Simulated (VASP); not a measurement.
These are revPBE GGA, VASP's PBE PAW potentials (set 64) (plane waves; VASP) values and carry that method's errors.

Input for VASP

### INCAR
```
# general
SYSTEM   =  Be atom
PREC     =  Normal
ENCUT    =  520
LREAL    =  .FALSE.
LASPH    =  .TRUE.
ISYM     =  0

# electronic loop
EDIFF    =  1E-6
NELM     =  200
ALGO     =  All

# smearing
ISMEAR   =  0
SIGMA    =  0.01

# functional
GGA      =  RE

# spin
ISPIN    =  2
MAGMOM   =  0
NUPDOWN  =  0

# output
LWAVE    =  .FALSE.
LCHARG   =  .FALSE.
LORBIT   =  10
```

File POSCAR:
```
Be atom
12.0
  1.0000000000   0.0000000000   0.0000000000
  0.0000000000   1.0416666667   0.0000000000
  0.0000000000   0.0000000000   1.0833333333
Be
1
direct
  0.0000000000   0.0000000000   0.0000000000
```

KPOINTS:
```
Automatic mesh
0
Gamma
1 1 1
0 0 0
```

POTCAR, in this order: Be (PBE.64 set). Program: vasp_gam. Read from the step before: WAVECAR.

Output

File OUTCAR:
```
 ion  position               nearest neighbor table
   1  0.000  0.000  0.000-
 Subroutine IBZKPT returns following result:
 Found      1 irreducible k-points:

 Following reciprocal coordinates:
            Coordinates               Weight
  0.000000  0.000000  0.000000      1.000000
   k-points           NKPTS =      1   k-points in BZ     NKDIM =      1   number of bands    NBANDS=      5
   number of dos      NEDOS =    301   number of ions     NIONS =      1
   total plane-waves  NPLWV = 392000
   dimension x,y,z NGX =    70 NGY =   70 NGZ =   80
   dimension x,y,z NGXF=   140 NGYF=  140 NGZF=  160
   ions per type =               1
   PREC   = normal    normal or accurate (medium, high low for compatibility)
   ISTART =      1    job   : 0-new  1-cont  2-samecut
   ICHARG =      0    charge: 1-file 2-atom 10-const
   ISPIN  =      2    spin polarized calculation?
   LNONCOLLINEAR =      F non collinear calculations
   LSORBIT =      F    spin-orbit coupling
   INIWAV =      1    electr: 0-lowe 1-rand  2-diag
   ENCUT  =  520.0 eV  38.22 Ry    6.18 a.u.  22.31 23.24 24.17*2*pi/ulx,y,z
   NELM   =    200;   NELMIN=  2; NELMDL=  0     # of ELM steps
   EDIFF  = 0.1E-05   stopping-criterion for ELM
   LREAL  =      F    real-space projection
   NLSPLINE    = F    spline interpolate recip. space projectors
   LMAXMIX     =    2 max onsite mixed and CHGCAR
   VOSKOWN=      0    Vosko Wilk Nusair interpolation
   EDIFFG = 0.1E-04   stopping-criterion for IOM
   NSW    =      0    number of steps for IOM
   NBLOCK =      1;   KBLOCK =      1    inner block; outer block
   IBRION =     -1    ionic relax: 0-MD 1-quasi-New 2-CG
   NFREE  =      0    steps in history (QN), initial steepest desc. (CG)
   ISIF   =      2    stress and relaxation
   ISYM   =      0    0-nonsym 1-usesym 2-fastsym
   TEIN   =    0.0    initial temperature
   TEBEG  =    0.0;   TEEND  =   0.0 temperature during run
   SMASS  =  -3.00    Nose mass-parameter (am)
   PSTRESS=    0.0 pullay stress
   NELECT =       2.0000    total number of electrons
   EFERMI =   0.00;   METHOD = LEGACY
   ISMEAR =     0;   SIGMA  =   0.01  broadening in eV -4-tet -1-fermi 0-gaus
   IALGO  =     58    algorithm
   LDIAG  =      T    sub-space diagonalisation (order eigenvalues)
   IMIX   =      4    mixing-type and parameters
     AMIX     =   0.40;   BMIX     =  1.00
     AMIX_MAG =   1.60;   BMIX_MAG =  1.00
     AMIN     =   0.10
   GGA     = RE    functional components
   VOSKOWN =     0    Vosko Wilk Nusair interpolation
   LHFCALC =     F    Hartree Fock is set to
   LHFONE  =     F    Hartree Fock one center treatment
   AEXX    =    0.0000 exact exchange contribution
   IVDW    =     0    specifies the selected vdW correction
   LEPSILON=     F    determine dielectric tensor
   LRPA    =     F    only Hartree local field effects (RPA)
  energy-cutoff  :      520.00
  volume of cell :     1950.00
      direct lattice vectors                 reciprocal lattice vectors
    12.000000000  0.000000000  0.000000000     0.083333333  0.000000000  0.000000000
     0.000000000 12.500000000  0.000000000     0.000000000  0.080000000  0.000000000
     0.000000000  0.000000000 13.000000000     0.000000000  0.000000000  0.076923077
 k-point     1 :   0.0000 0.0000 0.0000  plane waves:   26244
 maximum number of plane-waves:     26244
```

### OSZICAR
```
       N       E                     dE             d eps       ncg     rms           ort
SDA:   1    -0.864158807212E-01   -0.86416E-01    0.00000E+00     5   0.291E-02   0.000E+00
CGA:   2    -0.876630314262E-01   -0.12472E-02   -0.12478E-02     5   0.188E-03  -0.287E-05
CGA:   3    -0.877200385425E-01   -0.57007E-04   -0.56801E-04     5   0.655E-05   0.258E-05
CGA:   4    -0.877227083475E-01   -0.26698E-05   -0.28487E-05     5   0.911E-06  -0.902E-06
SDA:   5    -0.877229861120E-01   -0.27776E-06   -0.43247E-06     5   0.430E-06  -0.515E-06
   1 F= -.87722986E-01 E0= -.87722986E-01  d E =-.352332E-12  mag=     0.0000
```

### OUTCAR
```
------------------------ aborting loop because EDIFF is reached ----------------------------------------
  FORCE on cell =-STRESS in cart. coord.  units (eV):
  Direction    XX          YY          ZZ          XY          YZ          ZX
  --------------------------------------------------------------------------------------
  Total       -0.0007297     -0.0003140     -0.0001444      0.0000000     -0.0000000     -0.0000000
  in kB       -0.0005995     -0.0002580     -0.0001187      0.0000000     -0.0000000     -0.0000000
  external PRESSURE =      -0.0003254 kB  Pullay stress =       0.0000000 kB
  volume of cell :     1950.00
      direct lattice vectors                 reciprocal lattice vectors
    12.000000000  0.000000000  0.000000000     0.083333333  0.000000000  0.000000000
     0.000000000 12.500000000  0.000000000     0.000000000  0.080000000  0.000000000
     0.000000000  0.000000000 13.000000000     0.000000000  0.000000000  0.076923077
 POSITION                                       TOTAL-FORCE (eV/Angst)
 -----------------------------------------------------------------------------------
      0.00000      0.00000      0.00000         0.000000     -0.000000     -0.000000
 -----------------------------------------------------------------------------------
    total drift:                                0.000000     -0.000000     -0.000000
  FREE ENERGIE OF THE ION-ELECTRON SYSTEM (eV)
  ---------------------------------------------------
  free  energy   TOTEN  =        -0.0877229861 eV

  energy  without entropy=       -0.0877229861  energy(sigma->0) =       -0.08772299

 total charge

# of ion       s       p       d       tot
------------------------------------------
    1        0.671   0.000   0.000   0.671

 magnetization (x)

# of ion       s       p       d       tot
------------------------------------------
    1        0.000  -0.000   0.000   0.000
```
(Selected blocks of OUTCAR.)

### OUTCAR
```
 val. band max:       -5.5492546461   @ k =   0.0000   0.0000   0.0000

 cond. band min:      -1.9256203697   @ k =   0.0000   0.0000   0.0000


 Fermi energy:        -5.5007442968

 spin component 1

 k-point     1 :       0.0000    0.0000    0.0000
  band No.  band energies     occupation
      1      -5.5493      1.00000
      2      -1.9256      0.00000
      3      -1.9249      0.00000
      4      -1.9238      0.00000
      5      -0.2406      0.00000

 Fermi energy:        -5.5007442968

 spin component 2

 k-point     1 :       0.0000    0.0000    0.0000
  band No.  band energies     occupation
      1      -5.5493      1.00000
      2      -1.9256      0.00000
      3      -1.9249      0.00000
      4      -1.9238      0.00000
      5      -0.2406      0.00000
```

The atom is in its closed-shell 2s² singlet ground state.

The cell is a free atom in a box.
